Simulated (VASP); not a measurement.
## AlFe with LDA: from relaxation to properties

Aim: relax AlFe, then compute properties on the relaxed cell. The steps: rough relaxation of the start cell, full relaxation (LDA), single point with fields (LDA), band structure (LDA), total and projected DOS (LDA), core-level energies (LDA), zone-centre phonons (LDA) and elastic tensor by finite strains (LDA). The cell is invented: it takes the structure of a Materials Project entry for AlCo (space group 221 there), with some of its atoms replaced by other elements, volume scaled by an estimate. It may not be a known or stable phase. The atoms of the start are displaced at random from the sites of a Pm-3m cell.

Program: VASP 6.6.1. Level of theory: LDA, spin-polarised from a ferromagnetic start (one magnetic atom a cell); plane waves and PAW (Fe, Al), in the first sound run; inputs show where later runs differ. Results are calculated unless marked as measured.

## (1) Starting point

Before any relaxation, the start is as follows. The structure is monoclinic, space group Cm (No. 8). That holds within 0.01 Å; VASP, at its tighter tolerance, finds 1 operation. Conventional cell: a = 4.038 Å, b = 4.038 Å, c = 2.856 Å, α = 90.00°, β = 90.00°, γ = 90.00°. Nearest to Fe lie 8 Al at 2.45 to 2.50 Å. Al has 8 Fe at 2.45 to 2.50 Å nearest. It derives from AlCo. It takes the structure of a Materials Project entry for AlCo (space group 221 there), with some of its atoms replaced by other elements, volume scaled by an estimate. Farther neighbours are not listed. That group holds within 0.01 Å; judged at 0.001 Å it is P1 (No. 1).

Coordinates:

```cif
data_structure
_symmetry_space_group_name_H-M 'P 1'
_symmetry_Int_Tables_number 1
_cell_length_a 2.8555
_cell_length_b 2.8555
_cell_length_c 2.8555
_cell_angle_alpha 90.000
_cell_angle_beta 90.000
_cell_angle_gamma 90.000
_cell_volume 23.28
loop_
_atom_site_label
_atom_site_type_symbol
_atom_site_fract_x
_atom_site_fract_y
_atom_site_fract_z
_atom_site_occupancy
Fe1 Fe 0.50348 0.49791 0.50150 1
Al2 Al 0.99811 0.99492 0.00785 1
```

## (2) Rough relaxation of the start cell

The start is only an estimate, so a cheap relaxation brings it near a minimum before any careful run. LDA, the lowest rung, knows the local density alone.

INCAR

```
SYSTEM = AlFe
PREC = Normal
ENCUT = 400
EDIFF = 1E-05
NELM = 60
ISMEAR = 1
SIGMA = 0.2
LREAL = .FALSE.
ALGO = Fast
GGA = CA
NBANDS = 12
ISPIN = 2
MAGMOM = 3 0
LMAXMIX = 4
LORBIT = 11
LWAVE = .FALSE.
LCHARG = .FALSE.
IBRION = 2
NSW = 40
ISIF = 3
EDIFFG = -0.04
```

POSCAR

```
AlFe
1.0
    2.8555320000      0.0000000000      0.0000000000
    0.0000000000      2.8555320000      0.0000000000
    0.0000000000      0.0000000000      2.8555320000
Fe Al
1 1
Direct
    0.5034840000      0.4979120000      0.5014990000
   -0.0018880000     -0.0050770000      0.0078480000
```

KPOINTS

```
Automatic mesh
0
Gamma
6 6 6
0 0 0
```

The projector-augmented-wave data sets are Fe and Al (LDA family, release 64).

Run with:

```console
> mpirun -np 1 vasp_std
```

The log of the run:

```text
[banner, memory and clock lines left out]
running    1 mpi-ranks, on    1 nodes
 distrk:  each k-point on    1 cores,    1 groups
 distr:  one band on    1 cores,    1 groups

 POSCAR found type information on POSCAR FeAl
 POSCAR found :  2 types and       2 ions
 LDA part: xc-table for (Slater(with rela. corr.)+CA(PZ))
 , standard interpolation
 POSCAR, INCAR and KPOINTS ok, starting setup
 FFT: planning ... GRIDC
 FFT: planning ... GRID_SOFT
 FFT: planning ... GRID
 WAVECAR not read
 entering main loop
       N       E                     dE             d eps       ncg     rms          rms(c)
DAV:   1     0.262715565751E+02    0.26272E+02   -0.39108E+03  5516   0.748E+02
DAV:   2    -0.144657052007E+02   -0.40737E+02   -0.37139E+02  5472   0.151E+02
DAV:   3    -0.156184722678E+02   -0.11528E+01   -0.11334E+01  6652   0.312E+01
DAV:   4    -0.156350479058E+02   -0.16576E-01   -0.16569E-01  6024   0.324E+00
DAV:   5    -0.156354698787E+02   -0.42197E-03   -0.42195E-03  6648   0.591E-01    0.159E+01
RMM:   6    -0.175433334762E+02   -0.19079E+01   -0.14358E+01  5376   0.559E+01    0.179E+01
RMM:   7    -0.143585775129E+02    0.31848E+01   -0.43103E+00  5376   0.315E+01    0.359E+00
RMM:   8    -0.143170455384E+02    0.41532E-01   -0.39606E-02  5386   0.152E+00    0.162E+00
RMM:   9    -0.143085410690E+02    0.85045E-02   -0.10113E-02  5388   0.997E-01    0.106E+00
RMM:  10    -0.143026286557E+02    0.59124E-02   -0.76655E-03  5431   0.684E-01    0.396E-01
RMM:  11    -0.143015719464E+02    0.10567E-02   -0.15163E-03  5548   0.339E-01    0.148E-01
RMM:  12    -0.143014840940E+02    0.87852E-04   -0.46766E-04  5537   0.177E-01    0.996E-02
RMM:  13    -0.143015143931E+02   -0.30299E-04   -0.12111E-04  5370   0.952E-02    0.484E-02
RMM:  14    -0.143014889668E+02    0.25426E-04   -0.25827E-05  4686   0.478E-02    0.148E-02
RMM:  15    -0.143014877731E+02    0.11937E-05   -0.86550E-06  3800   0.246E-02
   1 F= -.14301488E+02 E0= -.14303527E+02  d E =-.143015E+02  mag=     0.6256
 curvature:   0.00 expect dE= 0.000E+00 dE for cont linesearch  0.000E+00
 trial: gam= 0.00000 g(F)=  0.370E-02 g(S)=  0.104E+00 ort = 0.000E+00 (trialstep = 0.100E+01)
 search vector abs. value=  0.107E+00
 bond charge predicted
       N       E                     dE             d eps       ncg     rms          rms(c)
DAV:   1    -0.152662062050E+02   -0.96472E+00   -0.15173E+01  5960   0.662E+01    0.949E+00
RMM:   2    -0.157066468902E+02   -0.44044E+00   -0.58894E+00  5376   0.358E+01    0.103E+01
RMM:   3    -0.143231824873E+02    0.13835E+01   -0.17359E+00  5376   0.202E+01    0.210E+00
RMM:   4    -0.143075891125E+02    0.15593E-01   -0.39093E-02  5414   0.153E+00    0.835E-01
RMM:   5    -0.143061384807E+02    0.14506E-02   -0.18731E-02  5406   0.144E+00    0.632E-01
RMM:   6    -0.143021551177E+02    0.39834E-02   -0.48333E-03  5425   0.103E+00    0.130E-01
RMM:   7    -0.143022061516E+02   -0.51034E-04   -0.15804E-03  6014   0.315E-01    0.678E-02
RMM:   8    -0.143022323133E+02   -0.26162E-04   -0.18177E-04  5547   0.118E-01    0.541E-02
RMM:   9    -0.143022460179E+02   -0.13705E-04   -0.23343E-05  4324   0.476E-02    0.208E-02
RMM:  10    -0.143022457011E+02    0.31682E-06   -0.56375E-06  3849   0.237E-02
   2 F= -.14302246E+02 E0= -.14305252E+02  d E =-.757928E-03  mag=     0.3792
[...]
3 F= -.14328894E+02 E0= -.14331629E+02  d E =-.274063E-01  mag=     0.5013
[...]
4 F= -.14328893E+02 E0= -.14331631E+02  d E =-.274053E-01  mag=     0.5008
 curvature:  -0.23 expect dE=-0.571E-03 dE for cont linesearch -0.689E-04
 ZBRENT: accuracy reached
 trial: gam= 0.07667 g(F)=  0.185E-02 g(S)=  0.669E-03 ort =-0.571E-02 (trialstep = 0.905E+00)
 search vector abs. value=  0.227E-02
 bond charge predicted
       N       E                     dE             d eps       ncg     rms          rms(c)
DAV:   1    -0.143299030906E+02   -0.10085E-02   -0.18141E-01  6024   0.282E+00    0.867E-02
RMM:   2    -0.143299489629E+02   -0.45872E-04   -0.95340E-04  5456   0.354E-01    0.472E-02
RMM:   3    -0.143299618823E+02   -0.12919E-04   -0.28074E-04  5394   0.154E-01    0.329E-02
RMM:   4    -0.143299550669E+02    0.68153E-05   -0.63502E-05  5082   0.106E-01
   5 F= -.14329955E+02 E0= -.14332697E+02  d E =-.106203E-02  mag=     0.5014
 trial-energy change:   -0.001062  1 .order   -0.001023   -0.001882   -0.000164
 step:   0.9908(harm=  0.9908)  dis= 0.00526  next Energy=   -14.329924 (dE=-0.103E-02)
 reached required accuracy - stopping structural energy minimisation
```

It took 20 s on 1 MPI rank of Intel Xeon Platinum 8488C (Sapphire Rapids), shared host; peak memory 0.14 GiB.

The logs omit lines about the potential files and the build; timing stands in the text.

From OUTCAR (step 2):

```text
ion  position               nearest neighbor table
   1  0.503  0.498  0.501-   2 2.45   2 2.46   2 2.47   2 2.47   2 2.48   2 2.48   2 2.49   2 2.50

  LATTYP: Found a simple cubic cell.
 ALAT       =     2.8555320000

 Subroutine GETGRP returns: Found  1 space group operations
 (whereof  1 operations were pure point group operations)

The static configuration has the point symmetry C_1 .

 Found    112 irreducible k-points:

   k-points           NKPTS =    112   k-points in BZ     NKDIM =    112   number of bands    NBANDS=     12

   dimension x,y,z NGX =    14 NGY =   14 NGZ =   14
   dimension x,y,z NGXF=    28 NGYF=   28 NGZF=   28

   ENCUT  =  400.0 eV  29.40 Ry    5.42 a.u.   4.66  4.66  4.66*2*pi/ulx,y,z

   NELECT =      11.0000    total number of electrons

 k-points in reciprocal lattice and weights: Automatic mesh
   0.00000000  0.00000000  0.00000000       0.005
   0.16666667  0.00000000  0.00000000       0.009
   0.00000000  0.16666667  0.00000000       0.009
   0.00000000  0.00000000  0.16666667       0.009
   0.33333333  0.00000000  0.00000000       0.009
   0.00000000  0.33333333  0.00000000       0.009
   0.00000000  0.00000000  0.33333333       0.009
   0.50000000  0.00000000  0.00000000       0.005
   0.00000000  0.50000000  0.00000000       0.005
[...]
0.50000000  0.33333333  0.50000000       0.009
   0.50000000  0.50000000  0.50000000       0.005

 average (electrostatic) potential at core
       1 -40.6240       2 -68.7023

 E-fermi :   8.3585

 spin component 1
 k-point     1 :       0.0000    0.0000    0.0000
  band No.  band energies     occupation
    ...
      2       5.8007      1.00000
      3       5.8008      1.00000
      4       8.3008      0.73323
      5       8.3010      0.73244
      6       8.3012      0.73165
      7      15.2211      0.00000
      8      15.2221      0.00000
      9      15.2231      0.00000
     10      18.2321      0.00000
     11      18.2324      0.00000
    ...

 k-point     2 :       0.1667    0.0000    0.0000
  band No.  band energies     occupation
    ...
      2       5.7135      1.00000
      3       5.9612      1.00000
      4       7.9934      1.01348
      5       7.9938      1.01355
      6       8.3354      0.59672
      7      12.3930      0.00000
      8      15.9770      0.00000
      9      15.9788      0.00000
     10      18.0566      0.00000
     11      20.7354      0.00000
    ...

 k-point     3 :       0.0000    0.1667    0.0000
  band No.  band energies     occupation
    ...
      2       5.7134      1.00000
      3       5.9613      1.00000
      4       7.9934      1.01348
      5       7.9938      1.01355
      6       8.3355      0.59625
      7      12.3924      0.00000
      8      15.9779      0.00000
      9      15.9788      0.00000
     10      18.0567      0.00000
     11      20.7353      0.00000
    ...

 k-point     4 :       0.0000    0.0000    0.1667
  band No.  band energies     occupation
    ...
      2       5.7136      1.00000
      3       5.9612      1.00000
      4       7.9935      1.01349
      5       7.9937      1.01354
      6       8.3354      0.59702
      7      12.3935      0.00000
      8      15.9770      0.00000
      9      15.9781      0.00000
     10      18.0566      0.00000
     11      20.7355      0.00000
    ...

 k-point     5 :       0.3333    0.0000    0.0000
  band No.  band energies     occupation
      1      -0.1290      1.00000
      2       4.6459      1.00000
      3       6.3076      1.00000
      4       7.4727      1.00000
      5       7.4731      1.00000
      6       8.4056      0.30658
      7      10.0491     -0.00000
      8      17.6352      0.00000
      9      17.8666      0.00000
     10      17.8682      0.00000
    ...

 k-point     6 :       0.0000    0.3333    0.0000
  band No.  band energies     occupation
      1      -0.1291      1.00000
      2       4.6456      1.00000
      3       6.3076      1.00000
      4       7.4727      1.00000
      5       7.4733      1.00000
      6       8.4057      0.30620
      7      10.0487     -0.00000
      8      17.6352      0.00000
      9      17.8675      0.00000
     10      17.8682      0.00000
    ...

  Total       -0.0752253     -0.0758060     -0.0744499     -0.0012794      0.0016622      0.0028525
  in kB       -5.4163926     -5.4582050     -5.3605649     -0.0921173      0.1196841      0.2053831
  external PRESSURE =      -5.4117208 kB  Pullay stress =       0.0000000 kB

  energy-cutoff  :      400.00
  volume of cell :       22.25
      direct lattice vectors                 reciprocal lattice vectors
     2.812676488  0.000102534 -0.000212505     0.355533248 -0.000012959  0.000026862
     0.000102534  2.812760030 -0.000108136    -0.000012959  0.355522687  0.000013668
    -0.000212506 -0.000108139  2.812624121     0.000026861  0.000013668  0.355539867

 POSITION                                       TOTAL-FORCE (eV/Angst)
 -----------------------------------------------------------------------------------
      1.40912      1.39665      1.41857        -0.008474     -0.004629      0.009915
      0.00176      2.80234      0.01376         0.008474      0.004629     -0.009915
 -----------------------------------------------------------------------------------
    total drift:                                0.003988      0.003182     -0.005879

  FREE ENERGIE OF THE ION-ELECTRON SYSTEM (eV)
  ---------------------------------------------------
  free  energy   TOTEN  =       -14.3299550669 eV

  energy  without entropy=      -14.3381804694  energy(sigma->0) =      -14.33269687

 reached required accuracy - stopping structural energy minimisation

 total charge
# of ion       s       p       d       tot
------------------------------------------
    1        0.464   0.548   6.573   7.585
    2        0.415   0.469   0.000   0.884
--------------------------------------------------
tot          0.879   1.017   6.573   8.469

 magnetization (x)
# of ion       s       p       d       tot
------------------------------------------
    1       -0.003   0.003   0.517   0.518
    2       -0.004  -0.008   0.000  -0.012
--------------------------------------------------
tot         -0.007  -0.005   0.517   0.505

[... 6 further parts left out ...]
```

CONTCAR:

```
AlFe
   1.00000000000000
     2.8126764876321260    0.0001025338432763   -0.0002125051841312
     0.0001025342478834    2.8127600297633535   -0.0001081357723032
    -0.0002125064800063   -0.0001081389163231    2.8126241206604918
  Fe              Al
     1     1
Direct
     0.5010073863330362    0.4965407502472111    0.5044166771462619
     0.0005886136669631    0.9962942497527884    0.0049303228537433
```

The cell holds one magnetic atom, so no antiferromagnetic order fits into it. The k-mesh is coarse for a metal. This relaxation is a rough one on cheap settings, only to bring the start near its minimum.

Step by step:

| step | energy less that of the first step (eV) | largest force (eV/Å) | pressure (GPa) | volume (Å³) |
| --- | --- | --- | --- | --- |
| 1 | 0.0000 | 0.1959 | -8.23 | 23.28 |
| 2 | -0.0008 | 0.0636 | 10.01 | 21.33 |
| 3 | -0.0274 | 0.1409 | 0.14 | 22.27 |
| 4 | -0.0274 | 0.1384 | 0.69 | 22.25 |
| 5 | -0.0285 | 0.0138 | -0.54 | 22.25 |

| cell as run | before | after | change |
| --- | --- | --- | --- |
| a (Å) | 2.856 | 2.813 | -1.5 % |
| b (Å) | 2.856 | 2.813 | -1.5 % |
| c (Å) | 2.856 | 2.813 | -1.5 % |
| volume (Å³/atom) | 11.64 | 11.13 | -4.4 % |

The atoms that moved most (Å, as changes of fractional coordinates times the final cell):

| atom | dx | dy | dz | length |
| --- | --- | --- | --- | --- |
| Fe1 | -0.007 | -0.004 | 0.008 | 0.011 |
| Al2 | 0.007 | 0.004 | -0.008 | 0.011 |

Final coordinates:

```xyz
2
Lattice="2.8127 0.0001 -0.0002 0.0001 2.8128 -0.0001 -0.0002 -0.0001 2.8126" Properties=species:S:1:pos:R:3 pbc="T T T"
Fe    1.4091    1.3966    1.4186
Al    0.0017   -0.0104    0.0139
```

This step gave:

- electrons: 11
- bands: 12
- irreducible k-points: 112
- symmetry operations: 1
- free energy (TOTEN): -14.33 eV
- energy at zero smearing: -14.33 eV
- Fermi energy: 8.358 eV
- pressure: -0.5412 GPa
- moment of the cell, from the last line of the log: 0.5014 μB
- metallic, judged on the points sampled: yes
- SCF cycles over all ionic steps: 42

Spin moment in the PAW sphere by atom:

| atom | spin moment in the PAW sphere (μB) |
| --- | --- |
| Fe1 | 0.518 |
| Al2 | -0.012 |

It ends with a largest force of 0.014 eV/Å and a pressure of -0.54 GPa.

(Part 1 of 4 ends here.)

[Lines on the potential files, build, host, timing and source positions are cut from VASP's logs without a mark.]

[Logs are printed without paths, hosts, clocks, repeated set-up lines and the standing remarks that a program may print on its own settings, such as how far it seeks lower states.]

[Hosts, paths, dates, database ids (printed as entryN), source tags and the programs' standing remarks are cut or masked in the printed files.]

[A measured line is paired with the nearest computed mode of its activity, which favours agreement.]

[In band tables of VASP the shares of atoms and orbitals are scaled to a sum of 1 inside the atoms' spheres.]
